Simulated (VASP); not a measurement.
## Quasiparticle energies of SiC in VASP

How does the gap of SiC change from the starting functional to GW? The cell is of the wurtzite type, one of the forms listed for this formula. The start is a computed cell from the Materials Project.

Method: PBE; plane waves and PAW (Si_GW, C_GW), in the first sound run; inputs show where later runs differ, in VASP 6.6.1.

**1. The starting structure**

It takes space group P6_3mc (No. 186, hexagonal). The conventional cell has a = 3.074 Å, b = 3.074 Å, c = 5.045 Å, α = 90.00°, β = 90.00°, γ = 120.00°. Si has 4 C at 1.88 to 1.90 Å nearest. Nearest to C lie 4 Si at 1.88 to 1.90 Å. Farther neighbours are not listed.

As a file:

```xyz
4
Lattice="3.0735 0.0000 0.0000 -1.5368 2.6617 0.0000 0.0000 0.0000 5.0452" Properties=species:S:1:pos:R:3 pbc="T T T"
Si    0.0000    1.7745    2.5206
Si    1.5368    0.8872    5.0432
C     0.0000    1.7745    4.4166
C     1.5368    0.8872    1.8940
```

**2. Ground state, k-mesh 3×3×2**

The orbitals come from a self-consistent PBE run with a tight EDIFF and a narrow smearing. KPOINTS_OPT adds the bands along a path, which shows whether the mesh holds the band edges.

Input file INCAR:

```
SYSTEM = SiC
PREC = Accurate
ENCUT = 440
EDIFF = 1E-08
NELM = 100
ISMEAR = 0
SIGMA = 0.01
LREAL = .FALSE.
ALGO = Normal
GGA = PE
NBANDS = 14
LORBIT = 11
LWAVE = .TRUE.
LCHARG = .FALSE.
KPAR = 2
```

Input file POSCAR:

```
SiC
1.0
    3.0735139282      0.0000000000      0.0000000000
   -1.5367569641      2.6617411407      0.0000000000
    0.0000000000      0.0000000000      5.0452477100
Si C
2 2
Direct
    0.3333333300      0.6666666700      0.4996024000
    0.6666666700      0.3333333300      0.9996024000
    0.3333333300      0.6666666700      0.8753976000
    0.6666666700      0.3333333300      0.3753976000
```

Input file KPOINTS:

```
Automatic mesh
0
Gamma
3 3 2
0 0 0
```

Input file KPOINTS_OPT:

```
Line mode
12
Line-mode
Reciprocal
  0.00000000   0.00000000   0.00000000 GAMMA
  0.50000000   0.00000000   0.00000000 M

  0.50000000   0.00000000   0.00000000 M
  0.33333333   0.33333333   0.00000000 K

  0.33333333   0.33333333   0.00000000 K
  0.00000000   0.00000000   0.00000000 GAMMA

  0.00000000   0.00000000   0.00000000 GAMMA
  0.00000000   0.00000000   0.50000000 A

  0.00000000   0.00000000   0.50000000 A
  0.50000000   0.00000000   0.50000000 L

  0.50000000   0.00000000   0.50000000 L
  0.33333333   0.33333333   0.50000000 H

  0.33333333   0.33333333   0.50000000 H
  0.00000000   0.00000000   0.50000000 A

  0.50000000   0.00000000   0.50000000 L
  0.50000000   0.00000000   0.00000000 M

  0.33333333   0.33333333   0.00000000 K
  0.33333333   0.33333333   0.50000000 H
```

PAW data sets: Si_GW and C_GW (PBE family, release 64).

On the command line:

```
$ mpirun -np 8 vasp_std
```

Output:

```text
[banner, memory and clock lines left out]
running    8 mpi-ranks, on    1 nodes
 distrk:  each k-point on    4 cores,    2 groups
 distr:  one band on    1 cores,    4 groups

 POSCAR found type information on POSCAR SiC
 POSCAR found :  2 types and       4 ions
|                                                                             |
|           W    W    AA    RRRRR   N    N  II  N    N   GGGG   !!!           |
|           W    W   A  A   R    R  NN   N  II  NN   N  G    G  !!!           |
|           W    W  A    A  R    R  N N  N  II  N N  N  G       !!!           |
|           W WW W  AAAAAA  RRRRR   N  N N  II  N  N N  G  GGG   !            |
|           WW  WW  A    A  R   R   N   NN  II  N   NN  G    G                |
|           W    W  A    A  R    R  N    N  II  N    N   GGGG   !!!           |
|                                                                             |
|     For optimal performance we recommend to set                             |
|       NCORE = 2 up to number-of-cores-per-socket                            |
|     NCORE specifies how many cores store one orbital (NPAR=cpu/NCORE).      |
|     This setting can greatly improve the performance of VASP for DFT.       |
|     The default, NCORE=1 might be grossly inefficient on modern             |
|     multi-core architectures or massively parallel machines. Do your        |
|     Unfortunately you need to use the default for GW and RPA                |
|     calculations (for HF NCORE is supported but not extensively tested      |
|     yet).                                                                   |
|                                                                             |

 LDA part: xc-table for (Slater+PW92), standard interpolation
|                                                                             |
|           W    W    AA    RRRRR   N    N  II  N    N   GGGG   !!!           |
|           W    W   A  A   R    R  NN   N  II  NN   N  G    G  !!!           |
|           W    W  A    A  R    R  N N  N  II  N N  N  G       !!!           |
|           W WW W  AAAAAA  RRRRR   N  N N  II  N  N N  G  GGG   !            |
|           WW  WW  A    A  R   R   N   NN  II  N   NN  G    G                |
|           W    W  A    A  R    R  N    N  II  N    N   GGGG   !!!           |
|                                                                             |
|     The number of bands has been changed from the values supplied in        |
|     The orbitals not found in the WAVECAR file will be initialized with     |
|     random numbers, which is usually adequate. For correlated               |
|     calculations, however, you should redo the groundstate calculation.     |
|     I found NBANDS = 14. Now, NBANDS = 16.                                  |
|                                                                             |

 POSCAR, INCAR and KPOINTS ok, starting setup
 FFT: planning ... GRIDC
 FFT: planning ... GRID_SOFT
 FFT: planning ... GRID
 WAVECAR not read
 entering main loop
       N       E                     dE             d eps       ncg     rms          rms(c)
DAV:   1     0.196847931108E+02    0.19685E+02   -0.65562E+03   248   0.804E+02
DAV:   2    -0.315721460476E+02   -0.51257E+02   -0.46558E+02   296   0.189E+02
DAV:   3    -0.335195357500E+02   -0.19474E+01   -0.19326E+01   264   0.312E+01
DAV:   4    -0.335709366768E+02   -0.51401E-01   -0.51383E-01   280   0.590E+00
DAV:   5    -0.335718046516E+02   -0.86797E-03   -0.86785E-03   272   0.773E-01    0.102E+01
DAV:   6    -0.296875193820E+02    0.38843E+01   -0.69432E+00   264   0.209E+01    0.314E+00
DAV:   7    -0.295859664127E+02    0.10155E+00   -0.11632E+00   280   0.700E+00    0.175E+00
DAV:   8    -0.295722722369E+02    0.13694E-01   -0.10129E-01   256   0.289E+00    0.460E-01
DAV:   9    -0.295646854322E+02    0.75868E-02   -0.16174E-02   264   0.113E+00    0.720E-02
DAV:  10    -0.295651273989E+02   -0.44197E-03   -0.37656E-03   288   0.403E-01    0.669E-02
DAV:  11    -0.295650937245E+02    0.33674E-04   -0.29709E-04   264   0.154E-01    0.880E-03
DAV:  12    -0.295650973146E+02   -0.35902E-05   -0.32481E-05   280   0.443E-02    0.186E-03
DAV:  13    -0.295650979882E+02   -0.67354E-06   -0.16563E-06   288   0.100E-02    0.145E-03
DAV:  14    -0.295650979686E+02    0.19636E-07   -0.12726E-07   272   0.291E-03    0.678E-04
DAV:  15    -0.295650979226E+02    0.45951E-07   -0.38747E-08   272   0.155E-03    0.114E-04
DAV:  16    -0.295650979232E+02   -0.59720E-09   -0.17272E-09   192   0.394E-04
   1 F= -.29565098E+02 E0= -.29565098E+02  d E =-.143329E-16
 Start KPOINTS_OPT (optional k-point list driver)
k-point batch [1-6\108]
       N       E                     dE             ncg
DAV:   1     0.637723002039E+03    0.29734E+03      248
DAV:   2     0.287670170489E+03   -0.35005E+03      320
DAV:   3     0.271827407202E+03   -0.15843E+02      272
DAV:   4     0.271270272529E+03   -0.55713E+00      288
DAV:   5     0.271258769830E+03   -0.11503E-01      280
DAV:   6     0.271257811013E+03   -0.95882E-03      296
DAV:   7     0.271257798450E+03   -0.12563E-04      296
DAV:   8     0.271257797924E+03   -0.52617E-06      288
DAV:   9     0.271257797908E+03   -0.15822E-07      248
DAV:  10     0.271257797907E+03   -0.73646E-09      200
[...]
k-point batch [103-108\108]
       N       E                     dE             ncg
DAV:   1     0.415450129809E+03   -0.34933E+04      248
DAV:   2     0.152276647964E+03   -0.26317E+03      288
DAV:   3     0.142104264652E+03   -0.10172E+02      280
DAV:   4     0.141754008503E+03   -0.35026E+00      304
DAV:   5     0.141748553956E+03   -0.54545E-02      280
DAV:   6     0.141748142013E+03   -0.41194E-03      304
DAV:   7     0.141748137741E+03   -0.42713E-05      280
DAV:   8     0.141748137524E+03   -0.21719E-06      288
DAV:   9     0.141748137519E+03   -0.50833E-08      256
 writing wavefunctions
```

It took 4.8 s on 8 MPI ranks of Intel Xeon Platinum 8375C at 2.90GHz (Ice Lake), shared host; peak memory 0.91 GiB; 31 s of CPU time.

The logs omit lines about the potential files and the build; timing stands in the text.

OUTCAR, selected parts (step 2):

```text
ion  position               nearest neighbor table
   1  0.333  0.667  0.500-   4 1.88   4 1.88   4 1.88   3 1.90   2 3.08   2 3.08   2 3.08   2 3.08
                             2 3.08   2 3.08
   2  0.667  0.333  1.000-   3 1.88   3 1.88   3 1.88   4 1.90   1 3.08   1 3.08   1 3.08   1 3.08
                             1 3.08   1 3.08
   3  0.333  0.667  0.875-   2 1.88   2 1.88   2 1.88   1 1.90
   4  0.667  0.333  0.375-   1 1.88   1 1.88   1 1.88   2 1.90

  LATTYP: Found a hexagonal cell.
 ALAT       =     3.0735139282
 C/A-ratio  =     1.6415242709

 Subroutine GETGRP returns: Found 12 space group operations
 (whereof  6 operations were pure point group operations)

The static configuration has the point symmetry C_3v.
 The point group associated with its full space group is C_6v.

 Found      6 irreducible k-points:

   k-points           NKPTS =      6   k-points in BZ     NKDIM =      6   number of bands    NBANDS=     16

   dimension x,y,z NGX =    24 NGY =   24 NGZ =   36
   dimension x,y,z NGXF=    48 NGYF=   48 NGZF=   72

   ENCUT  =  440.0 eV  32.34 Ry    5.69 a.u.   5.26  5.26  8.63*2*pi/ulx,y,z

   NELECT =      16.0000    total number of electrons

 k-points in reciprocal lattice and weights: Automatic mesh
   0.00000000  0.00000000  0.00000000       0.056
   0.33333333 -0.00000000  0.00000000       0.333
   0.33333333  0.33333333  0.00000000       0.111
   0.00000000  0.00000000  0.50000000       0.056
   0.33333333 -0.00000000  0.50000000       0.333
   0.33333333  0.33333333  0.50000000       0.111

 average (electrostatic) potential at core
       1 -64.1372       2 -64.1372       3 -44.8919       4 -44.8919

 E-fermi :   8.0949

 k-point     1 :       0.0000    0.0000    0.0000
  band No.  band energies     occupation
    ...
      4       6.7071      2.00000
      5       6.7071      2.00000
      6       7.9169      2.00000
      7       8.0388      2.00000
      8       8.0388      2.00000
      9      12.8035      0.00000
     10      14.2345      0.00000
     11      14.6353      0.00000
     12      14.6353      0.00000
     13      15.7331      0.00000
    ...

 k-point     2 :       0.3333   -0.0000    0.0000
  band No.  band energies     occupation
    ...
      4       1.7580      2.00000
      5       3.6369      2.00000
      6       5.0549      2.00000
      7       6.1718      2.00000
      8       7.1175      2.00000
      9      11.3416      0.00000
     10      12.8826      0.00000
     11      15.2064      0.00000
     12      15.4158      0.00000
     13      16.5093      0.00000
    ...

 k-point     3 :       0.3333    0.3333    0.0000
  band No.  band energies     occupation
    ...
      4       1.7340      2.00000
      5       1.7340      2.00000
      6       3.9480      2.00000
      7       3.9480      2.00000
      8       4.1660      2.00000
      9      10.2333      0.00000
     10      16.1855      0.00000
     11      16.8517      0.00000
     12      16.8517      0.00000
     13      17.6943      0.00000
    ...

  Total        1.2148018      1.2148018      0.2967325      0.0000000      0.0000000      0.0000000
  in kB       47.1555154     47.1555154     11.5184002      0.0000000      0.0000000      0.0000000
  external PRESSURE =      35.2764770 kB  Pullay stress =       0.0000000 kB

  energy-cutoff  :      440.00
  volume of cell :       41.27
      direct lattice vectors                 reciprocal lattice vectors
     3.073513928  0.000000000  0.000000000     0.325360491  0.187846967  0.000000000
    -1.536756964  2.661741141  0.000000000     0.000000000  0.375693934  0.000000000
     0.000000000  0.000000000  5.045247710     0.000000000  0.000000000  0.198206324

 POSITION                                       TOTAL-FORCE (eV/Angst)
 -----------------------------------------------------------------------------------
     -0.00000      1.77449      2.52062         0.000000     -0.000000     -0.159327
      1.53676      0.88725      5.04324        -0.000000      0.000000     -0.159327
     -0.00000      1.77449      4.41660         0.000000     -0.000000      0.159327
      1.53676      0.88725      1.89397        -0.000000      0.000000      0.159327
 -----------------------------------------------------------------------------------
    total drift:                                0.000001     -0.000000     -0.000196

  FREE ENERGIE OF THE ION-ELECTRON SYSTEM (eV)
  ---------------------------------------------------
  free  energy   TOTEN  =       -29.5650979232 eV

  energy  without entropy=      -29.5650979232  energy(sigma->0) =      -29.56509792

 total charge
# of ion       s       p       d       tot
------------------------------------------
    1        0.678   0.955   0.214   1.846
    2        0.678   0.955   0.214   1.846
    3        0.801   1.708   0.000   2.509
    4        0.801   1.708   0.000   2.509
--------------------------------------------------
tot          2.957   5.326   0.428   8.711

[... 3 further parts left out ...]
```

Numbers from this step:

```yaml
free_energy_toten: -29.57 eV
fermi_energy: 8.095 eV
pressure: 3.528 GPa
least_gap_on_mesh_and_path: 2.194 eV
least_direct_gap_on_mesh_and_path: 3.915 eV
```

The highest empty bands on the path are converged less tightly, to about 0.1 eV. Electronic bands along the path, in eV, zero at the valence-band top; v1 is the highest filled band, c1 the lowest empty one:

```tsv
point	v4	v3	v2	v1	c1	c2	c3	c4
Γ	-1.33	-0.12	0.00	0.00	4.76	6.20	6.60	6.60
0.55 of the way	-3.38	-2.68	-1.24	-0.70	3.78	5.48	7.26	7.55
M	-5.49	-3.36	-3.34	-1.21	2.71	4.17	6.85	7.06
0.55 of the way	-5.53	-4.77	-3.44	-2.75	2.99	5.45	7.75	8.67
K	-6.30	-4.09	-4.09	-3.87	2.19	8.15	8.81	8.81
0.45 of the way	-4.57	-3.19	-1.73	-1.51	4.64	5.88	7.08	7.19
Γ	-1.33	-0.12	0.00	0.00	4.76	6.20	6.60	6.60
0.45 of the way	-1.19	-1.19	-0.19	-0.19	5.00	6.69	6.69	7.06
A	-0.72	-0.72	-0.72	-0.72	5.85	5.85	7.28	7.28
0.45 of the way	-2.94	-2.94	-1.61	-1.61	4.66	4.66	7.51	7.51
L	-2.47	-2.47	-2.36	-2.36	3.22	3.22	5.19	5.19
0.45 of the way	-4.08	-4.08	-1.97	-1.97	4.12	4.12	6.16	6.16
H	-5.70	-5.70	-1.76	-1.76	5.01	5.01	5.97	5.97
0.45 of the way	-3.27	-3.27	-2.55	-2.55	5.04	5.04	7.44	7.44
A	-0.72	-0.72	-0.72	-0.72	5.85	5.85	7.28	7.28
jump to L	-2.47	-2.47	-2.36	-2.36	3.22	3.22	5.19	5.19
0.45 of the way	-4.01	-3.08	-2.27	-1.72	3.09	3.12	6.43	6.71
M	-5.49	-3.36	-3.34	-1.21	2.71	4.17	6.85	7.06
jump to K	-6.30	-4.09	-4.09	-3.87	2.19	8.15	8.81	8.81
0.45 of the way	-6.56	-4.46	-3.01	-3.01	3.24	6.76	6.76	7.88
H	-5.70	-5.70	-1.76	-1.76	5.01	5.01	5.97	5.97
```

Of the projections kept (Si, C), the largest for each band there; the rest of the weight can lie on other orbitals:

```tsv
point	v4	v3	v2	v1	c1	c2	c3	c4
Γ	C 0.65	C 0.74	C 0.76	C 0.76	Si 0.64	C 0.66	Si 1.00	Si 1.00
M	Si 0.53	C 0.57	C 0.54	C 0.66	Si 0.86	C 0.52	Si 0.56	Si 0.93
K	Si 0.58	C 0.53	C 0.53	C 0.57	Si 0.86	C 0.61	C 0.51	C 0.51
Γ	C 0.65	C 0.74	C 0.76	C 0.76	Si 0.64	C 0.66	Si 1.00	Si 1.00
A	C 0.69	C 0.69	C 0.69	C 0.69	Si 0.68	Si 0.68	Si 0.94	Si 0.94
L	C 0.60	C 0.60	C 0.63	C 0.63	Si 0.69	Si 0.69	Si 0.88	Si 0.88
```

The cell has a gap of 2.19 eV on mesh and path and a pressure of +3.5 GPa, which holds the misfit of the given cell and coordinates with this functional, and any error of cutoff, mesh and data sets. Forces of up to 0.16 eV/Å remain in these settings.

**3. Empty bands, k-mesh 3×3×2**

The next step needs empty bands that the ground-state run didn't converge, so the Hamiltonian is diagonalised exactly for NBANDS bands, in a single step. LOPTICS writes the k-derivatives of the orbitals (WAVEDER), which give the long-wavelength limit of the screening.

Input file INCAR:

```
SYSTEM = SiC
PREC = Accurate
ENCUT = 440
ISMEAR = 0
SIGMA = 0.01
LREAL = .FALSE.
GGA = PE
NBANDS = 96
ALGO = Exact
NELM = 1
LWAVE = .TRUE.
LCHARG = .FALSE.
LOPTICS = .TRUE.
NEDOS = 1000
CSHIFT = 0.1
```

POSCAR is that of step 2.

KPOINTS is that of step 2.

On the command line:

```
$ mpirun -np 8 vasp_std
```

Output:

```text
[banner, memory and clock lines left out]
running    8 mpi-ranks, on    1 nodes
 distrk:  each k-point on    8 cores,    1 groups
 distr:  one band on    1 cores,    8 groups

 POSCAR found type information on POSCAR SiC
 POSCAR found :  2 types and       4 ions
 [... a notice as in an earlier step ...]

 LDA part: xc-table for (Slater+PW92), standard interpolation
 found WAVECAR, reading the header
  number of bands has changed, file:    16 present:    96
  trying to continue reading WAVECAR, but it might fail
 POSCAR, INCAR and KPOINTS ok, starting setup
 FFT: planning ... GRIDC
 FFT: planning ... GRID_SOFT
 FFT: planning ... GRID
 reading WAVECAR
 random initialization beyond band           16
 the WAVECAR file was read successfully
 initial charge from wavefunction
 entering main loop
       N       E                     dE             d eps       ncg     rms          rms(c)
DIA:   1    -0.295650979167E+02   -0.29565E+02    0.00000E+00     0   0.000E+00
   1 F= -.29565098E+02 E0= -.29565098E+02  d E =-.298570E-20
 writing wavefunctions
 optical routines
 imaginary and real dielectric function
 recalculating local potential from charge density
 direction            1
 direction            2
 direction            3
```

Elapsed: 2.6 s, on 8 MPI ranks; peak memory 1 GiB; 14 s of CPU time.

OUTCAR, selected parts (step 3):

```text
 Found      6 irreducible k-points:

   k-points           NKPTS =      6   k-points in BZ     NKDIM =      6   number of bands    NBANDS=     96

   NELECT =      16.0000    total number of electrons

 E-fermi :   8.1020

  Total        1.2147241      1.2147241      0.2966623      0.0000000      0.0000000      0.0000000
  in kB       47.1525025     47.1525025     11.5156745      0.0000000      0.0000000      0.0000000
  external PRESSURE =      35.2735599 kB  Pullay stress =       0.0000000 kB

 POSITION                                       TOTAL-FORCE (eV/Angst)
 -----------------------------------------------------------------------------------
     -0.00000      1.77449      2.52062         0.000000      0.000000     -0.159326
      1.53676      0.88725      5.04324         0.000000     -0.000000     -0.159326
     -0.00000      1.77449      4.41660         0.000000     -0.000000      0.159326
      1.53676      0.88725      1.89397        -0.000000      0.000000      0.159326
 -----------------------------------------------------------------------------------
    total drift:                                0.000001     -0.000000     -0.000191

  FREE ENERGIE OF THE ION-ELECTRON SYSTEM (eV)
  ---------------------------------------------------
  free  energy   TOTEN  =       -29.5650979167 eV

  energy  without entropy=      -29.5650979167  energy(sigma->0) =      -29.56509792

 plasma frequency squared (from intraband transitions) (eV^2)
  --------------------------------------------------------------------------------------
       0.000       0.000       0.000
       0.000       0.000       0.000
       0.000       0.000       0.000

[... 15 parts as in an earlier step ...]
```

The gap is read on the k-mesh alone, so it is an upper bound where the band edges lie off the mesh.

A gap read on the k-mesh alone can miss the band edges.

This step gave:

```
gap on the k-mesh              : 2.194 eV
least direct gap on the k-mesh : 4.224 eV
```

WAVECAR now holds 96 bands for 16 electrons. Its independent-particle dielectric tensor has xx, yy, zz = 10.8, 10.8, 7.0 on this mesh, which isn't tested for convergence in mesh or bands and lacks local fields.

[end of part 1 of 3]

[Lines on the potential files, build, host, timing and source positions are cut from VASP's logs without a mark.]

[Logs are printed without paths, hosts, clocks, repeated set-up lines and the standing remarks that a program may print on its own settings, such as how far it seeks lower states.]

[Hosts, paths, dates, database ids (printed as entryN), source tags and the programs' standing remarks are cut or masked in the printed files.]

[Pressures printed for these runs are not shown converged in the cutoff: they can be off by several GPa and have the wrong sign.]

[In band tables of VASP the shares of atoms and orbitals are scaled to a sum of 1 inside the atoms' spheres.]
